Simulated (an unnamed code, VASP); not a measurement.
## Cross-check of ZnSe between VASP and the unnamed code

Wanted: the spread between two codes on one cell, functional and k mesh. The cell is generated by rule, not measured, and may not be a known phase. Of the first pair: The structure shown is the start of the unnamed-code relaxation below; VASP solves that cell, so the two are compared at the walk's first step.

Main program and level: unnamed code; plane waves, with VASP 6.6.1 beside it; PBE.

## 1. The structure

It takes space group R3m (No. 160, trigonal). The conventional cell has a = 4.031 Å, b = 4.031 Å, c = 9.990 Å, α = 90.00°, β = 90.00°, γ = 120.00°. Zn has 4 Se at 2.47 to 2.50 Å nearest. Se has 4 Zn at 2.47 to 2.50 Å nearest. Farther neighbours and most contacts between anions are not listed.

## 2. The unnamed code: relaxation, PBE

The unnamed code runs on its default PAW (the set named soft_2) files.

The two programs are compared at the cell with which this relaxation starts, whose forces are those of its first step.

Input file input.yaml:

```yaml
crystal:
  lattice:
    - [4.031, 0.0, 0.0]
    - [-2.0155, 3.4909484027, 0.0]
    - [0.0, 0.0, 9.989626573]
  atoms:
    - { symbol: Zn, position: [0.0, 0.0, 0.0] }
    - { symbol: Se, position: [0.0, 0.0, 0.25] }
    - { symbol: Zn, position: [0.3333333333, 0.6666666667, 0.3333333333] }
    - { symbol: Se, position: [0.3333333333, 0.6666666667, 0.5833333333] }
    - { symbol: Zn, position: [0.6666666667, 0.3333333333, 0.6666666667] }
    - { symbol: Se, position: [0.6666666667, 0.3333333333, 0.9166666667] }
kpoints:
  mp_grid: { grid: [6, 6, 4] }
scf:
  occupations: { method: fixed }
  max_iter: 120
hamiltonian:
  xc: pbe
output: {}
relax:
  f_tol: 0.01
  max_steps: 40
  cell: { fix: [a, b, angles] }
```

Launch:

```bash
dft run input.yaml --threads 4 --pin off --max-ram 8192MiB --backend cpu --events-out ev --progress --plain --runs-dir out
```

Numbers of over 12 decimals in the logs are rounded to 6 here.

What it wrote:

```text
Engine: dft, aarch64-unknown-linux-gnu
Pseudopotentials: kind: paw
Pseudopotential: Zn, paw, valence charge 12, recommended cutoff 420 eV (normal), Zn.paw
Pseudopotential: Se, paw, valence charge 16, recommended cutoff 420 eV (normal), Se.paw
Functional definition: PBE
  parameter kappa = 0.804
  parameter beta = 0.066725
  exchange = pbe_x(kappa = kappa, mu = beta*pi^2/3)
  correlation = pbe_c(beta = beta)
Crystal: 6 atoms, lattice volume = 140.574 Å³
Basis set: ecut = 420 eV, 2769 PW (Γ), exchange–correlation on 54×54×144 points (8 copies of the dense FFT grid, shifted against one another)
Bands: 51, of which v1, the nominal top of the filled ones, is band 42 counted from 1 (41 counted from 0)
Symmetry: 18 space group operations
Space group: R3m (ITA 160), of the structure as read, at distance tolerance 5.2e-5 Å
k-points: 24 of 144 (time reversal used)
Non-local potential: Zn, projectors of the file, l = 0: 2, l = 1: 2, l = 2: 3, l = 3: 1
Non-local potential: Se, projectors of the file, l = 0: 2, l = 1: 2, l = 2: 3, l = 3: 1
PAW form: soft (Blöchl's): semilocal exchange-correlation on the pseudo side does not see the compensation charge
PAW one-centre angular grid: Zn, 590 points (default); XC on 64 Gauss nodes
PAW one-centre angular grid: Se, 590 points (default); XC on 64 Gauss nodes
Initial density: superposition of atomic densities (neutral atoms: chi_scale 0, normalization atom), corrected by the library's trained network
Initial wavefunctions: pseudopotential atomic-orbital guess
Functional: x = pbe(κ = 0.804, μ = 0.219515), c = pbe(β = 0.066725)
SCF iter   1: F=—  HF=-26368.597849 eV  |F-HF|=—  |Δ(HF+E_count)|=         —  Δρ=7.42e-4  dr2=1.25e-3  ethr=1.77e-3  ⟨swp⟩=5.2  Hψ=4236  notcnv=0  defer=156
preconditioner: auto → Resta (q_TF=auto, 2.504 Å⁻¹)  ε∞=5.4  [insulator: Δε(μ)=1.151 eV  Ē_g=11.023 eV  n_scr=36 (ndim 8)  ℏωp=23.0 eV  f_vac=0.128  ε∞_Penn≈5.4]
SCF iter   2: F=—  HF=-26368.597566 eV  |F-HF|=—  |Δ(HF+E_count)|=   2.83e-4  Δρ=4.46e-4  dr2=4.11e-4  ethr=1.49e-6  ⟨swp⟩=2.0  Hψ=1804  notcnv=0  defer=162
SCF iter   3: F=—  HF=-26368.597644 eV  |F-HF|=—  |Δ(HF+E_count)|=   7.86e-5  Δρ=3.22e-4  dr2=7.54e-5  ethr=4.89e-7  ⟨swp⟩=2.0  Hψ=1832  notcnv=0  defer=114
automatic band count: iteration 3 solves 49 bands in place of 51: the levels show a gap, and the empty bands left out lie too high to hold charge; the band table lists the bands solved (type scf.n_extra_bands for more)
SCF iter   4: F=—  HF=-26368.597604 eV  |F-HF|=—  |Δ(HF+E_count)|=   4.04e-5  Δρ=8.79e-5  dr2=1.02e-5  ethr=8.97e-8  ⟨swp⟩=2.0  Hψ=1706  notcnv=0  defer=54
SCF iter   5: F=—  HF=-26368.597638 eV  |F-HF|=—  |Δ(HF+E_count)|=   3.43e-5  Δρ=3.03e-5  dr2=2.71e-6  ethr=1.22e-8  ⟨swp⟩=2.3  Hψ=1859  notcnv=0  defer=57
SCF iter   6: F=—  HF=-26368.597641 eV  |F-HF|=—  |Δ(HF+E_count)|=   3.23e-6  Δρ=1.09e-5  dr2=2.28e-7  ethr=3.22e-9  ⟨swp⟩=2.0  Hψ=1778  notcnv=0  defer=69
SCF iter   7: F=-26368.597642 eV  HF=-26368.597642 eV  |F-HF|=1.72e-9  |Δ(HF+E_count)|=   2.99e-7  Δρ=3.31e-6  dr2=2.19e-8  ethr=1.19e-10  ⟨swp⟩=4.3  Hψ=4352  notcnv=0
SCF 1 converged in 7 iterations: F = -26368.597642 eV  dr2 = 2.19e-8
  greatest PAW one-centre occupation: 1.000 electrons in one spin orbital (limit 2), on the Se atom at site 5 (counted from 0), in its partial waves of l = 2
relax step   1: F+E_penalty+E_count = -26368.59764169 eV  Δ(F+E_penalty+E_count) = +0.000e0 eV  max|allowed force component| = 6.117e-2 eV/Å  Δτ_max = 0.0000 Å  P = +0.324 GPa  Ω = 140.574 Å³  fix = [a, b, alpha, beta, gamma]  reactions: a +0.742, b +0.742 GPa  (7 SCF iters, dr2 threshold 1.00e-7 eV, accepted)
[...]
relax step   2: F+E_penalty+E_count = -26368.59892584 eV  Δ(F+E_penalty+E_count) = -1.284e-3 eV  max|allowed force component| = 3.375e-2 eV/Å  Δτ_max = 0.0018 Å  P = +0.445 GPa  Ω = 140.263 Å³  energy of the carried Pulay correction = +1.003e-4 eV  fix = [a, b, alpha, beta, gamma]  reactions: a +0.759, b +0.759 GPa  (5 SCF iters, dr2 threshold 6.00e-7 eV, accepted)
[...]
relax step   3: F+E_penalty+E_count = -26368.59931880 eV  Δ(F+E_penalty+E_count) = -3.930e-4 eV  max|allowed force component| = 1.440e-3 eV/Å  Δτ_max = 0.0032 Å  P = +0.477 GPa  Ω = 140.171 Å³  energy of the carried Pulay correction = +1.299e-4 eV  fix = [a, b, alpha, beta, gamma]  reactions: a +0.712, b +0.712 GPa  (5 SCF iters, dr2 threshold 8.50e-8 eV, accepted)
[...]
relax step   4: F+E_penalty+E_count = -26368.59919396 eV  Δ(F+E_penalty+E_count) = +1.248e-4 eV  max|allowed force component| = 1.441e-3 eV/Å  Δτ_max = 0.0000 Å  P = +0.477 GPa  Ω = 140.171 Å³  fix = [a, b, alpha, beta, gamma]  reactions: a +0.712, b +0.712 GPa  stress off target by 8.42e-3 GPa on what of the cell is left free  SCF on the basis re-selected at this cell (its energy is not comparable with the rows above)  (6 SCF iters)
basis re-selected at this cell: Δ(F+E_penalty+E_count) = +1.248e-4 eV, ΔP = -0.000 GPa vs the last step (what re-selecting the basis moved, of the pressure what is left beyond the Pulay correction that the steps carried, after the strain that the cell walked since its last selection, with what the two solves' SCF thresholds leave and, on support functions, any second-order correction that the steps lacked; it is no m [...]
SCF converged after 6 iterations
Free energy (F): -26368.599194 eV
Harris-Foulkes:  -26368.599194 eV  (|F-HF|=1.46e-11)
Internal energy: -26368.599194 eV  (E = F + TS)
E sigma→0 (E₀):  -26368.599194 eV
Fermi energy:    6.441747 eV
--- Per-component energies (eV) ---
  E_band       = -1167.932478
  E_kinetic    = 748.600260
  E_local      = -13290.824305  (includes V_loc(G=0)·N_el)
  E_nonlocal   = 55.855142
  E_hartree    = 6152.008941
  E_xc         = -723.424537
  E_vxc        = -449.418922  (∫ρ·V_xc dr)
  E_paw        = -11219.031815  (= ΣΔE_a)
  E_vpaw       = -536.159701  (= ΣTr[D̂ρ^β])
  E_aug_tail   = -0.002833  (compensation charges beyond the density's cutoff)
  E_ewald      = -8091.780048
  E_smearing   = -0.000000  (= −TS)
  E_closure    = 0.000000  (closes the sum)
  Σ components = -26368.599194   (vs F -26368.599194, Δ=0.00e0)
--- Forces (eV/Å), atoms counted from 1 ---
  atom   1  Zn     0.00000000     0.00000000    -0.00144157
  atom   2  Se    -0.00000000    -0.00000000     0.00144128
  atom   3  Zn     0.00000000     0.00000000    -0.00144157
  atom   4  Se     0.00000000    -0.00000000     0.00144128
  atom   5  Zn     0.00000000     0.00000000    -0.00144157
  atom   6  Se    -0.00000000    -0.00000000     0.00144128
  max |Σ_I F_I| component: 8.75e-7 eV/Å
--- Stress (GPa, compression-positive) ---
        0.711714      -0.000000      -0.000000
        0.000000       0.711714      -0.000000
       -0.000000      -0.000000       0.008417
  P = ⅓ Tr σ = 0.4773 GPa (4.773 kbar)
--- Relaxed structure (3 steps of the walk, 3 accepted, 1 SCFs on fresh bases) ---
  F+E_penalty+E_count = -26368.59919396 eV   max|allowed force component| = 1.441e-3 eV/Å   (the final SCF, on the basis selected at the relaxed cell)
  cell:  # Å, volume = 140.1714 Å³
    - [4.031000, 0, 0]
    - [-2.015500, 3.490948, 0]
    - [0, 0, 9.961006]
  atoms:
    - { symbol: Zn, position: [0, 0, 0.000498918] }
    - { symbol: Se, position: [0, 0, 0.249501] }
    - { symbol: Zn, position: [0.333333, 0.666667, 0.333832] }
    - { symbol: Se, position: [0.333333, 0.666667, 0.582834] }
    - { symbol: Zn, position: [0.666667, 0.333333, 0.667166] }
    - { symbol: Se, position: [0.666667, 0.333333, 0.916168] }
```

It took 22 s on 4 threads of Arm Neoverse N1, shared host; peak memory 0.5 GiB.

Reading the cycles: dr2 is the Hartree energy of the density residual (eV), the measure of convergence; HF is the Harris–Foulkes estimate of the energy, which meets the free energy F at convergence.

## 3. VASP: single point, PBE, start cell, pair 1

The same cell, functional and mesh now go to VASP, with its own data sets.

Lines of VASP's logs that name or quote its potential files are left out.

Input file INCAR:

```
SYSTEM = ZnSe
PREC = Accurate
ENCUT = 400
EDIFF = 1E-06
NELM = 120
ISMEAR = 0
SIGMA = 0.01
LREAL = .FALSE.
ALGO = Normal
GGA = PE
NBANDS = 33
LORBIT = 11
LWAVE = .FALSE.
LCHARG = .FALSE.
ISIF = 2
LASPH = .TRUE.
GGA_COMPAT = .FALSE.
EFERMI = MIDGAP
KPAR = 2
```

Input file POSCAR:

```
ZnSe
1.0
    4.0310000000      0.0000000000      0.0000000000
   -2.0155000000      3.4909480000      0.0000000000
    0.0000000000      0.0000000000      9.9896270000
Zn Se
3 3
Direct
    0.0000000000      0.0000000000      0.0000000000
    0.3333333811      0.6666667622      0.3333333667
    0.6666666189      0.3333332378      0.6666666333
    0.0000000000      0.0000000000      0.2500000250
    0.3333333811      0.6666667622      0.5833332916
    0.6666666189      0.3333332378      0.9166666583
```

Input file KPOINTS:

```
Automatic mesh
0
Gamma
6 6 4
0 0 0
```

Potentials, in the order of the species: Zn and Se (PBE family, release 64).

Launch:

```bash
mpirun -np 2 vasp_std
```

What it wrote:

```text
[banner, memory and clock lines left out]
running    2 mpi-ranks, on    1 nodes
 distrk:  each k-point on    1 cores,    2 groups
 distr:  one band on    1 cores,    1 groups

 POSCAR found type information on POSCAR ZnSe
 POSCAR found :  2 types and       6 ions
 LDA part: xc-table for (Slater+PW92), standard interpolation
 POSCAR, INCAR and KPOINTS ok, starting setup
 FFT: planning ... GRIDC
 FFT: planning ... GRID_SOFT
 FFT: planning ... GRID
 WAVECAR not read
 entering main loop
       N       E                     dE             d eps       ncg     rms          rms(c)
DAV:   1     0.341297463305E+03    0.34130E+03   -0.21917E+04  1584   0.155E+03
DAV:   2     0.152988765743E+02   -0.32600E+03   -0.31786E+03  1673   0.349E+02
DAV:   3    -0.181922721957E+02   -0.33491E+02   -0.33295E+02  1911   0.116E+02
DAV:   4    -0.189450807407E+02   -0.75281E+00   -0.75155E+00  1821   0.177E+01
DAV:   5    -0.189517790355E+02   -0.66983E-02   -0.66958E-02  1899   0.158E+00    0.784E+00
DAV:   6    -0.180920315520E+02    0.85975E+00   -0.21957E+00  2194   0.336E+01    0.607E+00
DAV:   7    -0.180838385631E+02    0.81930E-02   -0.15046E+00  1679   0.610E+00    0.218E+00
DAV:   8    -0.180802632058E+02    0.35754E-02   -0.50838E-02  1911   0.266E+00    0.648E-01
DAV:   9    -0.180804284005E+02   -0.16519E-03   -0.13044E-02  2014   0.156E+00    0.136E-01
DAV:  10    -0.180805325140E+02   -0.10411E-03   -0.10944E-03  1833   0.430E-01    0.765E-02
DAV:  11    -0.180807602488E+02   -0.22773E-03   -0.42193E-04  1642   0.109E-01    0.172E-02
DAV:  12    -0.180807686666E+02   -0.84177E-05   -0.25718E-05  2102   0.836E-02    0.677E-03
DAV:  13    -0.180807720909E+02   -0.34243E-05   -0.12291E-05  1648   0.268E-02    0.345E-03
DAV:  14    -0.180807716537E+02    0.43720E-06   -0.10213E-06  1353   0.653E-03
   1 F= -.18080772E+02 E0= -.18080772E+02  d E =0.000000E+00
```

Hardware: 2 MPI ranks of Intel Xeon Platinum 8488C (Sapphire Rapids), shared host.

(Part 1 of 2 ends here.)

[Lines on the potential files, build, host, timing and source positions are cut from VASP's logs without a mark.]

[Logs are printed without paths, hosts, clocks, repeated set-up lines and the standing remarks that a program may print on its own settings, such as how far it seeks lower states.]

[Hosts, paths, dates, database ids (printed as entryN), source tags and the programs' standing remarks are cut or masked in the printed files.]

[VASP runs that did not converge can be left out without a line of their own.]
